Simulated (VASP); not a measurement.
# LuSnAu in VASP: further runs

The runs below take LuSnAu through single point, with PBE.

All numbers are computed with VASP 6.6.1; they aren't measurements. Logs are shortened: lines on timing, memory, paths and dates and some standing lists are left out, and cuts for length are marked.

## (1) Starting point

The cell holds a slab with vacuum, 6 atoms: a = 4.523 Å, b = 4.544 Å, c = 15.402 Å, α = 90.00°, β = 90.00°, γ = 59.61°.

The cell was built by a generator and needn't be a form met in nature.

## (2) Single point, PBE

Contents of INCAR:

```
PREC = Accurate
ENCUT = 520
EDIFF = 1E-6
ISMEAR = -1
SIGMA = 0.05
LREAL = F
LASPH = T
NELM = 100
ALGO = Fast
ISIF = 2
LWAVE = F
LCHARG = T
GGA = PE
LELF = T
LVHAR = T
NBANDS = 59
```

Contents of KPOINTS:

```
Automatic mesh
0
Gamma
  4 4 1
```

Contents of POSCAR:

```
LuSnAu
1.0
    4.5228300000      0.0000000000      0.0000000000
    2.2990040000      3.9195170000      0.0000000000
    0.0000000000      0.0000000000     15.4019930000
Sn Lu Au
2 2 2
Direct
    0.1044158477      0.0608301992      0.0677135745
    0.3955114454      0.4258935476      0.3028952162
    0.7714210571      0.7138685711      0.1822209632
    0.0672273044      0.0745693921      0.4274996749
    0.4296672120      0.4098219245      0.1180895875
    0.7519530989      0.7432300970      0.3532347405
```

Potentials or basis: VASP PAW PBE potentials, release 64 (Sn_d, Lu, Au).

Command:

```sh
> cat potpaw_PBE.64/Sn_d/POTCAR potpaw_PBE.64/Lu/POTCAR potpaw_PBE.64/Au/POTCAR > POTCAR
> mpirun -np 1 vasp_std > vasp.out
```

OUTCAR:

```text
PREC = Accurate
   ENCUT = 520
   EDIFF = 1E-6
   ISMEAR = -1
   LREAL = F
   LASPH = T
   NELM = 100
   ISIF = 2
   GGA = PE

 ion  position               nearest neighbor table
   1  0.104  0.061  0.068-   5 2.67   5 2.74   5 2.76   3 3.11   3 3.14   3 3.20
   2  0.396  0.426  0.303-   6 2.63   6 2.76   6 2.79   5 2.85   3 3.07   4 3.19   3 3.21   4 3.25
                             4 3.29   3 3.35
   3  0.771  0.714  0.182-   6 2.64   5 2.73   5 2.75   5 2.90   2 3.07   1 3.11   1 3.14   1 3.20
                             2 3.21   2 3.35
   4  0.067  0.075  0.427-   6 2.79   6 2.86   6 2.91   2 3.19   2 3.25   2 3.29
   5  0.430  0.410  0.118-   1 2.67   3 2.73   1 2.74   3 2.75   1 2.76   2 2.85   3 2.90
   6  0.752  0.743  0.353-   2 2.63   3 2.64   2 2.76   2 2.79   4 2.79   4 2.86   4 2.91

  LATTYP: Found a simple monoclinic cell.
 ALAT       =     4.5064415664
 B/A-ratio  =     3.4177727089
 C/A-ratio  =     1.0036366684
 COS(beta)  =    -0.4934771631

  Lattice vectors:

 A1 = (   2.2238260000,  -3.9195170000,   0.0000000000)
 A2 = (   0.0000000000,   0.0000000000,  15.4019930000)
 A3 = (  -4.5228300000,   0.0000000000,   0.0000000000)

Analysis of symmetry for initial positions (statically):
=====================================================================
 Subroutine PRICEL returns:
 Original cell was already a primitive cell.

 Routine SETGRP: Setting up the symmetry group for a
 simple monoclinic supercell.

 Subroutine GETGRP returns: Found  1 space group operations
 (whereof  1 operations were pure point group operations)
 out of a pool of  4 trial point group operations.

The static configuration has the point symmetry C_1 .

Analysis of symmetry for dynamics (positions and initial velocities):
=====================================================================
 Subroutine PRICEL returns:
 Original cell was already a primitive cell.

 Routine SETGRP: Setting up the symmetry group for a
 simple monoclinic supercell.

 Subroutine GETGRP returns: Found  1 space group operations
 (whereof  1 operations were pure point group operations)
 out of a pool of  4 trial point group operations.

The dynamic configuration has the point symmetry C_1 .

 Subroutine INISYM returns: Found  1 space group operations
 (whereof  1 operations are pure point group operations),
 and found     1 'primitive' translations

----------------------------------------------------------------------------------------

                                     Primitive cell

  volume of cell :     273.0359

  direct lattice vectors                    reciprocal lattice vectors
     4.522830000  0.000000000  0.000000000     0.221100506 -0.129687139  0.000000000
     2.299004000  3.919517000  0.000000000     0.000000000  0.255133477  0.000000000
     0.000000000  0.000000000 15.401993000     0.000000000  0.000000000  0.064926662

  length of vectors
     4.522830000  4.544010663 15.401993000     0.256328281  0.255133477  0.064926662

  position of ions in fractional coordinates (direct lattice)
     0.104415848  0.060830199  0.067713574
     0.395511445  0.425893548  0.302895216
     0.771421057  0.713868571  0.182220963
     0.067227304  0.074569392  0.427499675
     0.429667212  0.409821925  0.118089588
     0.751953099  0.743230097  0.353234740

  ion indices of the primitive-cell ions
   primitive index   ion index
                 1           1
                 2           2
                 3           3
                 4           4
                 5           5
                 6           6

----------------------------------------------------------------------------------------

 KPOINTS: Automatic mesh

Automatic generation of k-mesh.
 Grid dimensions read from file:
 generate k-points for:    4    4    1

 Generating k-lattice:

  Cartesian coordinates                     Fractional coordinates (reciprocal lattice)
     0.055275126 -0.032421785  0.000000000     0.250000000 -0.000000000  0.000000000
     0.000000000  0.063783369  0.000000000     0.000000000  0.250000000  0.000000000
     0.000000000  0.000000000  0.064926662     0.000000000  0.000000000  1.000000000

  Length of vectors
     0.064082070  0.063783369  0.064926662

  Shift w.r.t. Gamma in fractional coordinates (k-lattice)
     0.000000000  0.000000000  0.000000000

 Subroutine IBZKPT returns following result:
 ===========================================

 Found     10 irreducible k-points:

 Following reciprocal coordinates:
            Coordinates               Weight
  0.000000  0.000000  0.000000      1.000000
  0.250000  0.000000  0.000000      2.000000
  0.500000  0.000000  0.000000      1.000000
  0.000000  0.250000  0.000000      2.000000
  0.250000  0.250000  0.000000      2.000000
  0.500000  0.250000  0.000000      2.000000
 -0.250000  0.250000  0.000000      2.000000
  0.000000  0.500000  0.000000      1.000000
  0.250000  0.500000  0.000000      2.000000
  0.500000  0.500000  0.000000      1.000000
   k-points           NKPTS =     10   k-points in BZ     NKDIM =     10   number of bands    NBANDS=     59
   number of dos      NEDOS =    301   number of ions     NIONS =      6
   total plane-waves  NPLWV = 155520
   dimension x,y,z NGX =    36 NGY =   36 NGZ =  120
   dimension x,y,z NGXF=    72 NGYF=   72 NGZF=  240
   ions per type =               2   2   2
   NGX,Y,Z   is equivalent  to a cutoff of  13.23, 13.17, 12.95 a.u.
   NGXF,Y,Z  is equivalent  to a cutoff of  26.47, 26.34, 25.91 a.u.
 SYSTEM =  unknown system
   PREC   = accura    normal or accurate (medium, high low for compatibility)
   ISTART =      0    job   : 0-new  1-cont  2-samecut
   ICHARG =      2    charge: 1-file 2-atom 10-const
   ISPIN  =      1    spin polarized calculation?
   LNONCOLLINEAR =      F non collinear calculations
   LSORBIT =      F    spin-orbit coupling
   LASPH  =      T    aspherical Exc in radial PAW
   ENCUT  =  520.0 eV  38.22 Ry    6.18 a.u.   8.41  8.45 28.64*2*pi/ulx,y,z
   NELM   =    100;   NELMIN=  2; NELMDL= -5     # of ELM steps
   EDIFF  = 0.1E-05   stopping-criterion for ELM
   LREAL  =      F    real-space projection
   EDIFFG = 0.1E-04   stopping-criterion for IOM
   NSW    =      0    number of steps for IOM
   IBRION =     -1    ionic relax: 0-MD 1-quasi-New 2-CG
   NFREE  =      0    steps in history (QN), initial steepest desc. (CG)
   ISIF   =      2    stress and relaxation
   ISYM   =      2    0-nonsym 1-usesym 2-fastsym
   POTIM  = 0.5000    time-step for ionic-motion
   TEBEG  =    0.0;   TEEND  =   0.0 temperature during run
   PSTRESS=    0.0 pullay stress
   NELECT =     100.0000    total number of electrons
   NUPDOWN=      -1.0000    fix difference up-down
   EMIN   =  10.00;   EMAX   =-10.00  energy-range for DOS
   EFERMI =   0.00;   METHOD = LEGACY
   ISMEAR =    -1;   SIGMA  =   0.05  broadening in eV -4-tet -1-fermi 0-gaus
   EFERMI_NEDOS =   21; number of points for ismear=-14 and -15
   IALGO  =     68    algorithm
   IMIX   =      4    mixing-type and parameters
     AMIX     =   0.40;   BMIX     =  1.00
     AMIX_MAG =   1.60;   BMIX_MAG =  1.00
  volume/ion in A,a.u.               =      45.51       307.09
  Fermi-wavevector in a.u.,A,eV,Ry     =   1.171300  2.213437 18.666436  1.371944
  Thomas-Fermi vector in A             =   2.307746
   LORBIT       =      0    0 simple, 1 ext, 2 COOP (PROOUT), +10 PAW based schemes
   GGA     = PE    functional components
   LHFCALC =     F    Hartree Fock is set to
   AEXX    =    0.0000 exact exchange contribution
   IVDW    =     0    specifies the selected vdW correction
   LEPSILON=     F    determine dielectric tensor
   LRPA    =     F    only Hartree local field effects (RPA)
 non-spin polarized calculation
 RMM-DIIS sequential band-by-band and
  energy-cutoff  :      520.00
  volume of cell :      273.04
 maximum number of plane-waves:      7375
 NGX is ok and might be reduce to    36
   NGX = 17   NGY = 17   NGZ = 57

 number of electron     100.0000000 magnetization

 number of electron      99.9999996 magnetization

 Free energy of the ion-electron system (eV)
  ---------------------------------------------------
  ext. energy  EPLUGINS =         0.00000000
  ---------------------------------------------------
  free energy    TOTEN  =       -24.28991025 eV

  energy without entropy =      -24.25706516  energy(sigma->0) =      -24.27348771

 E-fermi :   1.9016     XC(G=0):  -6.6624

 val. band max:        1.6051282114   @ k =   0.5000   0.2500   0.0000
 cond. band min:       1.9464203734   @ k =   0.5000   0.2500   0.0000
 fundamental gap:      0.3412921620
 Fermi energy:         1.9015635429

 k-point     1 :       0.0000    0.0000    0.0000
  band No.  band energies     occupation
      1     -55.5418      2.00000
      2     -54.2733      2.00000
      3     -26.4066      2.00000
      4     -26.1057      2.00000
      5     -26.0950      2.00000
      6     -25.0789      2.00000
[... 51 lines left out ...]
     58       4.7423      0.00000
     59       5.2469      0.00000

 k-point     2 :       0.2500    0.0000    0.0000
  band No.  band energies     occupation
      1     -55.5416      2.00000
      2     -54.2730      2.00000
      3     -26.4048      2.00000
      4     -26.1126      2.00000
      5     -26.1000      2.00000
      6     -25.0770      2.00000
[... 51 lines left out ...]
     58       5.1112      0.00000
     59       5.7418      0.00000

 k-point     3 :       0.5000    0.0000    0.0000
  band No.  band energies     occupation
      1     -55.5415      2.00000
      2     -54.2727      2.00000
      3     -26.4031      2.00000
      4     -26.1212      2.00000
      5     -26.1032      2.00000
      6     -25.0758      2.00000
[... 370 lines left out ...]
      5     -26.1046      2.00000
      6     -25.0744      2.00000
[... 51 lines left out ...]
     58       5.0055      0.00000
     59       5.3943      0.00000

 k-point    10 :       0.5000    0.5000    0.0000
  band No.  band energies     occupation
      1     -55.5415      2.00000
      2     -54.2727      2.00000
      3     -26.4027      2.00000
      4     -26.1165      2.00000
      5     -26.1066      2.00000
      6     -25.0738      2.00000
[... 51 lines left out ...]
     58       5.1488      0.00000
     59       5.2590      0.00000

------------------------ aborting loop because EDIFF is reached ----------------------------------------

  FORCE on cell =-STRESS in cart. coord.  units (eV):
  Direction    XX          YY          ZZ          XY          YZ          ZX
  --------------------------------------------------------------------------------------
  -------------------------------------------------------------------------------------
  Total        9.1635492      6.7789004      7.8377905     -0.7634434      0.6567836      0.6370321
  in kB       53.7717981     39.7786550     45.9922331     -4.4798933      3.8540129      3.7381107
  external PRESSURE =      46.5142287 kB  Pullay stress =       0.0000000 kB

 VOLUME and BASIS-vectors are now :
 -----------------------------------------------------------------------------
  energy-cutoff  :      520.00
  volume of cell :      273.04
      direct lattice vectors                 reciprocal lattice vectors
     4.522830000  0.000000000  0.000000000     0.221100506 -0.129687139  0.000000000
     2.299004000  3.919517000  0.000000000     0.000000000  0.255133477  0.000000000
     0.000000000  0.000000000 15.401993000     0.000000000  0.000000000  0.064926662

 POSITION                                       TOTAL-FORCE (eV/Angst)
 -----------------------------------------------------------------------------------
      0.61210      0.23842      1.04292        -0.042813      0.255097     -0.304328
      2.76796      1.66930      4.66519         0.837284     -0.864254     -0.290194
      5.13019      2.79802      2.80657        -0.036824      0.905905     -1.437337
      0.47549      0.29228      6.58435         0.363680      0.188122      0.007333
      2.88549      1.60630      1.81882        -0.161642     -0.905176     -0.704042
      5.10965      2.91310      5.44052        -0.959685      0.420306      2.728569
 -----------------------------------------------------------------------------------
    total drift:                                0.000130     -0.001411     -0.009467

  FREE ENERGIE OF THE ION-ELECTRON SYSTEM (eV)
  ---------------------------------------------------
  free  energy   TOTEN  =       -24.2899102529 eV

  energy  without entropy=      -24.2570651578  energy(sigma->0) =      -24.27348771
```

Run time: 14 min. Hardware: 1 thread of Intel Xeon Platinum 8259CL at 2.50GHz (Skylake/Cascade Lake), shared host; peak memory 0.47 GiB.

Results:

- Free energy: -24.2899 eV
- Largest force: 2.923 eV/Å
- Band gap on the k mesh: none (metal or under the smearing width)

Forces on the atoms (eV/Å):
```
Sn  -0.043  0.255 -0.304
Sn   0.837 -0.864 -0.290
Lu  -0.037  0.906 -1.437
Lu   0.364  0.188  0.007
Au  -0.162 -0.905 -0.704
Au  -0.960  0.420  2.729
```

Levels at points of the mesh, in eV from the Fermi level:
```csv
k point,band 46,band 47,band 48,band 49,band 50,band 51,band 52,band 53,band 54,band 55
"(0.00, 0.00, 0.00)",-1.91,-0.66,-0.55,0.10,0.15,0.22,1.02,1.90,2.05,2.11
"(0.50, 0.00, 0.00)",-4.51,-1.67,-1.45,-0.81,-0.70,0.07,0.54,0.96,1.51,2.40
"(0.00, 0.50, 0.00)",-4.50,-1.62,-1.41,-0.76,-0.75,0.09,0.53,0.94,1.52,2.36
"(0.50, 0.50, 0.00)",-4.55,-1.57,-1.41,-0.78,-0.69,0.08,0.56,0.96,1.59,2.37
```

Caveat: the k mesh is coarse (spacing up to 0.40 Å⁻¹), so the values aren't converged.

## (3) Single point, PBE

Contents of INCAR:

```
PREC     = Accurate       # precision mode
ENCUT    = 520            # plane-wave cutoff, eV
EDIFF    = 1E-6           # SCF threshold, eV
ISMEAR   = -1             # smearing method
SIGMA    = 0.05           # smearing width, eV
LREAL    = False          # projectors in reciprocal space
LASPH    = True           # aspherical terms in the spheres
NELM     = 100            # most SCF steps
ALGO     = Fast           # electronic algorithm
ISIF     = 2              # what is computed and relaxed
LWAVE    = False          # write WAVECAR
LCHARG   = False          # write CHGCAR
GGA      = PE             # functional
NBANDS   = 59             # bands
```

KPOINTS is that of step 2.

Contents of POSCAR:

```
LuSnAu
1.0
    4.5228300000      0.0000000000      0.0000000000
    2.2990040000      3.9195170000      0.0000000000
    0.0000000000      0.0000000000     15.4019930000
Sn Lu Au
2 2 2
Direct
    0.1126316904      0.0400064600      0.0702746716
    0.3843985419      0.4535188902      0.3022982805
    0.7912865990      0.6822720759      0.1834020441
    0.0417666944      0.0764589106      0.4281575118
    0.4445334628      0.3993397656      0.1162816397
    0.7718403332      0.7440227967      0.3516935763
```

Potentials or basis: VASP PAW PBE potentials, release 64 (Sn_d, Lu, Au).

Command:

```sh
> cat potpaw_PBE.64/Sn_d/POTCAR potpaw_PBE.64/Lu/POTCAR potpaw_PBE.64/Au/POTCAR > POTCAR
> mpirun -np 1 vasp_std > vasp.out
```

It took 15 min on 1 thread of Intel Xeon Platinum 8259CL at 2.50GHz (Skylake/Cascade Lake), shared host; peak memory 0.48 GiB.

It converged, with:

```yaml
Free_energy: -23.6470 eV
Largest_force: 4.258 eV/Å
Band_gap_on_the_k_mesh: none (metal or under the smearing width)
```

Forces in eV/Å, atoms in the order of the input:
```
Sn   0.277  0.478 -0.497
Sn   1.829 -2.036 -0.390
Lu  -0.074  1.415 -1.991
Lu   1.398  0.688  0.363
Au  -0.614 -1.475 -0.540
Au  -2.816  0.931  3.055
```

Levels at points of the mesh, in eV from the Fermi level:
| k point | band 46 | band 47 | band 48 | band 49 | band 50 | band 51 | band 52 | band 53 | band 54 | band 55 |
| --- | --- | --- | --- | --- | --- | --- | --- | --- | --- | --- |
| (0.00, 0.00, 0.00) | -1.94 | -0.89 | -0.55 | 0.13 | 0.15 | 0.18 | 0.93 | 1.64 | 1.98 | 2.04 |
| (0.50, 0.00, 0.00) | -4.54 | -1.76 | -1.41 | -0.94 | -0.77 | 0.06 | 0.50 | 0.88 | 1.38 | 2.38 |
| (0.00, 0.50, 0.00) | -4.46 | -1.74 | -1.43 | -0.84 | -0.78 | 0.10 | 0.50 | 0.86 | 1.44 | 2.32 |
| (0.50, 0.50, 0.00) | -4.56 | -1.64 | -1.45 | -0.85 | -0.63 | 0.11 | 0.47 | 0.91 | 1.55 | 2.32 |

Caveat: the k mesh is coarse (spacing up to 0.40 Å⁻¹), so the values aren't converged. The run has no spin-orbit coupling, so splittings on Au, Lu are missing.

## (4) Single point, PBE

Contents of INCAR:

```
  PREC = Accurate
  ENCUT = 520
  EDIFF = 1E-7
  ISMEAR = -1
  SIGMA = 0.05
  LREAL = False
  LASPH = True
  NELM = 100
  ALGO = Fast
  ISIF = 2
  LWAVE = False
  LCHARG = True
  GGA = PE
  LELF = True
  LVHAR = True
  NBANDS = 59
```

KPOINTS is that of step 3.

Contents of POSCAR:

```
LuSnAu
1.0
    4.5228300000      0.0000000000      0.0000000000
    2.2990040000      3.9195170000      0.0000000000
    0.0000000000      0.0000000000     15.4019930000
Sn Lu Au
2 2 2
Direct
    0.1176481392      0.0165926057      0.0729532860
    0.3959730649      0.4611119176      0.3006451178
    0.8050143157      0.6619619203      0.1802907585
    0.0165308629      0.0900858448      0.4313807311
    0.4652581888      0.3745231874      0.1130097904
    0.7776315313      0.7464248784      0.3537293518
```

Command:

```sh
> cat potpaw_PBE.64/Sn_d/POTCAR potpaw_PBE.64/Lu/POTCAR potpaw_PBE.64/Au/POTCAR > POTCAR
> mpirun -np 1 vasp_std > vasp.out
```

Wall time 19 min (1 thread of Intel Xeon Platinum 8259CL at 2.50GHz (Skylake/Cascade Lake), shared host); peak memory 0.48 GiB.

The run converged. Its results:

- Free energy: -23.6253 eV
- Largest force: 3.386 eV/Å
- Band gap on the k mesh: none (metal or under the smearing width)

Forces on the atoms (eV/Å):
```
Sn   0.825  0.411 -0.781
Sn   1.006 -1.767 -0.214
Lu   0.132  1.414 -1.139
Lu   1.875  0.731  0.494
Au  -1.166 -1.392 -0.348
Au  -2.673  0.603  1.988
```

Levels at points of the mesh, in eV from the Fermi level:
| k point | band 46 | band 47 | band 48 | band 49 | band 50 | band 51 | band 52 | band 53 | band 54 | band 55 |
| --- | --- | --- | --- | --- | --- | --- | --- | --- | --- | --- |
| (0.00, 0.00, 0.00) | -2.02 | -0.84 | -0.58 | 0.05 | 0.16 | 0.23 | 0.95 | 1.57 | 1.94 | 1.96 |
| (0.50, 0.00, 0.00) | -4.55 | -1.63 | -1.38 | -1.08 | -0.90 | 0.05 | 0.52 | 0.81 | 1.27 | 2.34 |
| (0.00, 0.50, 0.00) | -4.44 | -1.70 | -1.43 | -0.97 | -0.77 | 0.12 | 0.61 | 0.84 | 1.33 | 2.28 |
| (0.50, 0.50, 0.00) | -4.57 | -1.67 | -1.45 | -0.96 | -0.57 | 0.09 | 0.49 | 0.92 | 1.47 | 2.26 |

Caveat: the k mesh is coarse (spacing up to 0.40 Å⁻¹), so the values aren't converged. Spin-orbit coupling is left out, which matters for the levels of Au, Lu.
